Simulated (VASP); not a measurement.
All values below come from LDA (Ceperley-Alder, Perdew-Zunger), VASP's LDA PAW potentials (set 64) (plane waves; VASP).

Input for VASP

INCAR:
```
! general
SYSTEM =Cd2SnO4
PREC   =Accurate
ENCUT  =520   ! plane-wave cut-off (eV)
LREAL  =Auto   ! projection in real space or not
LASPH  =.TRUE.
ICHARG =11

! electronic loop
EDIFF  =1E-7   ! SCF stop (eV)
NELM   =100   ! most electronic steps
ALGO   =Normal
LMAXMIX=4   ! l cut-off of mixed one-centre charges

! smearing
ISMEAR =0   ! Gaussian
SIGMA  =0.05   ! width (eV)

! output
LWAVE  =.FALSE.
LCHARG =.FALSE.
LORBIT =11   ! lm-projected
```

File KPOINTS:
```
k-points along high-symmetry lines
7
Line-mode
Reciprocal
  0.000000   0.000000   0.000000 ! GAMMA
  0.500000   0.000000   0.000000 ! X

  0.500000   0.000000   0.000000 ! X
  0.500000   0.500000   0.000000 ! S

  0.500000   0.500000   0.000000 ! S
  0.000000   0.500000   0.000000 ! Y

  0.000000   0.500000   0.000000 ! Y
  0.000000   0.000000   0.000000 ! GAMMA

  0.000000   0.000000   0.000000 ! GAMMA
  0.000000   0.000000   0.500000 ! Z

  0.000000   0.000000   0.500000 ! Z
  0.500000   0.000000   0.500000 ! U

  0.500000   0.000000   0.500000 ! U
  0.500000   0.500000   0.500000 ! R

  0.500000   0.500000   0.500000 ! R
  0.000000   0.500000   0.500000 ! T

  0.000000   0.500000   0.500000 ! T
  0.000000   0.000000   0.500000 ! Z

  0.500000   0.000000   0.000000 ! X
  0.500000   0.000000   0.500000 ! U

  0.000000   0.500000   0.000000 ! Y
  0.000000   0.500000   0.500000 ! T

  0.500000   0.500000   0.000000 ! S
  0.500000   0.500000   0.500000 ! R
```

**POSCAR**
```
Cd2SnO4
1
    5.5256551521    -0.0000000000     0.0000000000
    0.0000000000     9.8500488360     0.0000000000
    0.0000000000     0.0000000000     3.1771152556
Cd Sn O
4 2 8
Direct
  0.0597989734   0.3235829018   0.5000000000
  0.9402010266   0.6764170982   0.5000000000
  0.5597989734   0.1764170982   0.5000000000
  0.4402010266   0.8235829018   0.5000000000
  0.0000000000   0.0000000000   0.0000000000
  0.5000000000   0.5000000000   0.0000000000
  0.1356829294   0.8065577869   1.0000000000
  0.8643170706   0.1934422131   0.0000000000
  0.6356829294   0.6934422131   0.0000000000
  0.3643170706   0.3065577869   0.0000000000
  0.2627961512   0.5391744354   0.5000000000
  0.7372038488   0.4608255646   0.5000000000
  0.7627961512   0.9608255646   0.5000000000
  0.2372038488   0.0391744354   0.5000000000
```

POTCAR, in this order: Cd Sn_d O (LDA.64 set). Program: vasp_std. Read from the step before: CHGCAR.

Output of the run:

### OSZICAR
```
       N       E                     dE             d eps       ncg     rms          rms(c)
DAV:   1     0.167430080367E+04    0.16743E+04   -0.60600E+04 14062   0.225E+03
DAV:   2     0.209190296208E+03   -0.14651E+04   -0.14018E+04 12960   0.700E+02
DAV:   3    -0.585835816917E+02   -0.26777E+03   -0.25827E+03 13580   0.234E+02
DAV:   4    -0.785383467947E+02   -0.19955E+02   -0.19623E+02 14200   0.696E+01
DAV:   5    -0.792360589562E+02   -0.69771E+00   -0.69496E+00 14656   0.133E+01
DAV:   6    -0.792629656216E+02   -0.26907E-01   -0.26895E-01 16780   0.248E+00
DAV:   7    -0.792637115491E+02   -0.74593E-03   -0.74586E-03 16384   0.357E-01
DAV:   8    -0.792637292968E+02   -0.17748E-04   -0.17747E-04 17190   0.463E-02
DAV:   9    -0.792637295409E+02   -0.24408E-06   -0.24410E-06 14164   0.480E-03
DAV:  10    -0.792637295456E+02   -0.47257E-08   -0.47303E-08  9556   0.783E-04
   1 F= -.79263730E+02 E0= -.79263730E+02  d E =-.129728E-15
```

**OUTCAR**
```
 val. band max:        3.4795740458   @ k =   0.0000   0.4167   0.5000

 cond. band min:       4.0416133246   @ k =   0.0000   0.0000   0.0000



 k-point     1 :       0.0000    0.0000    0.0000
  band No.  band energies     occupation
      1     -17.0089      2.00000
      2     -17.0086      2.00000
      3     -16.4172      2.00000
      4     -16.4146      2.00000
      5     -16.3717      2.00000
      6     -16.3717      2.00000
      7     -16.2440      2.00000
      8     -16.2419      2.00000
      9     -16.1538      2.00000
     10     -16.1538      2.00000
     11     -14.6014      2.00000
     12     -14.2616      2.00000
     13     -13.4743      2.00000
     14     -13.2278      2.00000
     15     -13.1487      2.00000
     16     -12.8647      2.00000
     17     -12.0024      2.00000
     18     -11.9081      2.00000
     19      -3.9497      2.00000
     20      -3.7070      2.00000
     21      -3.5728      2.00000
     22      -3.4265      2.00000
     23      -3.3902      2.00000
     24      -3.2731      2.00000
     25      -3.1622      2.00000
     26      -3.1493      2.00000
     27      -3.1448      2.00000
     28      -2.9250      2.00000
     29      -2.7765      2.00000
     30      -2.7696      2.00000
     31      -2.7039      2.00000
     32      -2.6285      2.00000
     33      -2.5684      2.00000
     34      -2.4433      2.00000
     35      -2.4315      2.00000
     36      -2.3746      2.00000
     37      -2.3409      2.00000
     38      -2.3354      2.00000
     39      -1.9650      2.00000
     40      -1.7447      2.00000
     41      -0.8122      2.00000
     42      -0.1158      2.00000
     43       0.0876      2.00000
     44       0.2261      2.00000
     45       0.3137      2.00000
     46       0.3867      2.00000
     47       0.4416      2.00000
     48       0.7041      2.00000
     49       0.8178      2.00000
     50       2.0112      2.00000
     51       2.2230      2.00000
     52       2.2255      2.00000
...
```

The density is held fixed in this step, so its total energy and stress have no physical meaning. Unless said otherwise, spin-orbit coupling is left out, though it shifts the bands of the heavy elements here.

The structure comes from a computed database's Cd2SnO4 entry (Pbam); how it stands against other phases isn't given here. It was relaxed first.
